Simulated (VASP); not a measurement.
Method: LDA (Ceperley-Alder, Perdew-Zunger), VASP's LDA PAW potentials (set 64) (plane waves; VASP).

A VASP calculation is set up with these files.

**KPOINTS**
```
Automatic
0
Gamma
  10 10 5
```

POSCAR:
```
VS
1
    3.0972343958    -0.0000000000    -0.0000000000
   -1.5486171980     2.6822833655     0.0000000000
    0.0000000000     0.0000000000     5.9927996581
V S
2 2
Direct
  0.0000000000   0.0000000000   0.0000000000
  0.0000000000   0.0000000000   0.5000000000
  0.6666670000   0.3333330000   0.2500000000
  0.3333330000   0.6666670000   0.7500000000
```

### INCAR
```
# general
SYSTEM  = VS
PREC    = Accurate
ENCUT   = 530
LREAL   = .FALSE.
LASPH   = .TRUE.

# electronic loop
EDIFF   = 1E-7
NELM    = 100
ALGO    = Normal
LMAXMIX = 4

# smearing
ISMEAR  = 1
SIGMA   = 0.1

# ions
IBRION  = 6
NSW     = 1
ISIF    = 3
POTIM   = 0.015
NFREE   = 2

# output
LWAVE   = .FALSE.
LCHARG  = .FALSE.
```

POTCAR, in this order: V_sv S (LDA.64 set). Program: vasp_std.

Output of the run:

**OUTCAR**
```
 ion  position               nearest neighbor table
   1  0.000  0.000  0.000-   3 2.33   4 2.33   4 2.33   3 2.33   3 2.33   4 2.33
   2  0.000  0.000  0.500-   3 2.33   4 2.33   4 2.33   3 2.33   3 2.33   4 2.33
   3  0.667  0.333  0.250-   1 2.33   2 2.33   1 2.33   2 2.33   1 2.33   2 2.33
   4  0.333  0.667  0.750-   1 2.33   2 2.33   1 2.33   2 2.33   1 2.33   2 2.33
  LATTYP: Found a hexagonal cell.
 ALAT       =     3.0972343958
 C/A-ratio  =     1.9348873518
 Subroutine PRICEL returns:
 Original cell was already a primitive cell.
 Subroutine GETGRP returns: Found 24 space group operations
The static configuration has the point symmetry D_3d.
 The point group associated with its full space group is D_6h.
The dynamic configuration has the point symmetry D_3d.
 Subroutine INISYM returns: Found 24 space group operations
 Subroutine IBZKPT returns following result:
 Found     42 irreducible k-points:

 Following reciprocal coordinates:
            Coordinates               Weight
  0.000000  0.000000  0.000000      1.000000
  0.100000  0.000000  0.000000      6.000000
  0.200000  0.000000  0.000000      6.000000
  0.300000  0.000000  0.000000      6.000000
  0.400000  0.000000  0.000000      6.000000
  0.500000  0.000000  0.000000      3.000000
  0.100000  0.100000  0.000000      6.000000
  0.200000  0.100000  0.000000     12.000000
  0.300000  0.100000  0.000000     12.000000
  0.400000  0.100000  0.000000     12.000000
  0.200000  0.200000  0.000000      6.000000
  0.300000  0.200000  0.000000     12.000000
  0.400000  0.200000  0.000000      6.000000
  0.300000  0.300000  0.000000      6.000000
  0.000000  0.000000  0.200000      2.000000
  0.100000  0.000000  0.200000     12.000000
  0.200000  0.000000  0.200000     12.000000
  0.300000  0.000000  0.200000     12.000000
  0.400000  0.000000  0.200000     12.000000
  0.500000  0.000000  0.200000      6.000000
  0.100000  0.100000  0.200000     12.000000
  0.200000  0.100000  0.200000     24.000000
  0.300000  0.100000  0.200000     24.000000
  0.400000  0.100000  0.200000     24.000000
  0.200000  0.200000  0.200000     12.000000
  0.300000  0.200000  0.200000     24.000000
  0.400000  0.200000  0.200000     12.000000
  0.300000  0.300000  0.200000     12.000000
  0.000000  0.000000  0.400000      2.000000
  0.100000  0.000000  0.400000     12.000000
  0.200000  0.000000  0.400000     12.000000
  0.300000  0.000000  0.400000     12.000000
  0.400000  0.000000  0.400000     12.000000
  0.500000  0.000000  0.400000      6.000000
  0.100000  0.100000  0.400000     12.000000
  0.200000  0.100000  0.400000     24.000000
  0.300000  0.100000  0.400000     24.000000
  0.400000  0.100000  0.400000     24.000000
  0.200000  0.200000  0.400000     12.000000
  0.300000  0.200000  0.400000     24.000000
 Subroutine IBZKPT_HF returns following result:
   k-points           NKPTS =     42   k-points in BZ     NKDIM =     42   number of bands    NBANDS=     23
   number of dos      NEDOS =    301   number of ions     NIONS =      4
   total plane-waves  NPLWV =  27648
   dimension x,y,z NGX =    24 NGY =   24 NGZ =   48
   dimension x,y,z NGXF=    48 NGYF=   48 NGZF=   96
   ions per type =               2   2
   PREC   = accura    normal or accurate (medium, high low for compatibility)
   ISTART =      0    job   : 0-new  1-cont  2-samecut
   ICHARG =      2    charge: 1-file 2-atom 10-const
   ISPIN  =      1    spin polarized calculation?
   LNONCOLLINEAR =      F non collinear calculations
   LSORBIT =      F    spin-orbit coupling
   INIWAV =      1    electr: 0-lowe 1-rand  2-diag
   ENCUT  =  530.0 eV  38.95 Ry    6.24 a.u.   5.81  5.81 11.25*2*pi/ulx,y,z
...
```

File OUTCAR:
```


   1 f  =   12.515390 THz    78.636514 2PiTHz  417.468469 cm-1    51.759470 meV

   2 f  =   10.827727 THz    68.032617 2PiTHz  361.174107 cm-1    44.779862 meV

   3 f  =   10.827726 THz    68.032610 2PiTHz  361.174066 cm-1    44.779857 meV

   4 f  =   10.152073 THz    63.787354 2PiTHz  338.636693 cm-1    41.985580 meV

   5 f  =   10.152071 THz    63.787346 2PiTHz  338.636654 cm-1    41.985575 meV

   6 f  =   10.120897 THz    63.591470 2PiTHz  337.596780 cm-1    41.856647 meV

   7 f  =    8.754322 THz    55.005029 2PiTHz  292.012756 cm-1    36.204951 meV

   8 f  =    6.599906 THz    41.468435 2PiTHz  220.149183 cm-1    27.295008 meV

   9 f  =    6.599906 THz    41.468431 2PiTHz  220.149158 cm-1    27.295005 meV

  10 f/i=    0.004549 THz     0.028580 2PiTHz    0.151724 cm-1     0.018811 meV

  11 f/i=    0.006401 THz     0.040217 2PiTHz    0.213506 cm-1     0.026471 meV

  12 f/i=    0.006401 THz     0.040217 2PiTHz    0.213506 cm-1     0.026471 meV

 ELASTIC MODULI CONTR FROM IONIC RELAXATION (kBar)
 Direction    XX          YY          ZZ          XY          YZ          ZX
 --------------------------------------------------------------------------------
 XX        -279.6483    279.6483      0.0000      0.0000     -0.0000     -0.0000
 YY         279.6483   -279.6482     -0.0000      0.0000      0.0000      0.0000
 ZZ           0.0000     -0.0000     -0.0000     -0.0000      0.0000      0.0000
 XY           0.0000      0.0000     -0.0000   -279.6483      0.0000      0.0000
 YZ          -0.0000      0.0000      0.0000      0.0000     -0.0000     -0.0000
 ZX          -0.0000      0.0000      0.0000      0.0000     -0.0000     -0.0000
 --------------------------------------------------------------------------------

 TOTAL ELASTIC MODULI (kBar)
 Direction    XX          YY          ZZ          XY          YZ          ZX
 --------------------------------------------------------------------------------
 XX        3078.4883   1130.3016   1412.8355     -0.0000     -0.0000     -0.0000
 YY        1130.3016   3078.4869   1412.8352     -0.0000     -0.0000     -0.0000
 ZZ        1412.8355   1412.8352   4208.8253     -0.0000     -0.0000      0.0000
 XY          -0.0000     -0.0000     -0.0000    974.0930      0.0000      0.0000
 YZ           0.0000     -0.0000     -0.0000      0.0000   2103.0039     -0.0000
 ZX          -0.0000      0.0000      0.0000     -0.0000     -0.0000   2103.0043
 --------------------------------------------------------------------------------
```
(Selected blocks of OUTCAR.)

Finite-difference elastic constants of metals are sensitive to mesh and smearing; shear constants can be off by tens of GPa.

The structure comes from a computed database's VS entry (P6_3/mmc); how it stands against other phases isn't given here. It was relaxed first, which changed the volume by -7 %. The run is not spin-polarised, so no magnetic state was tried.
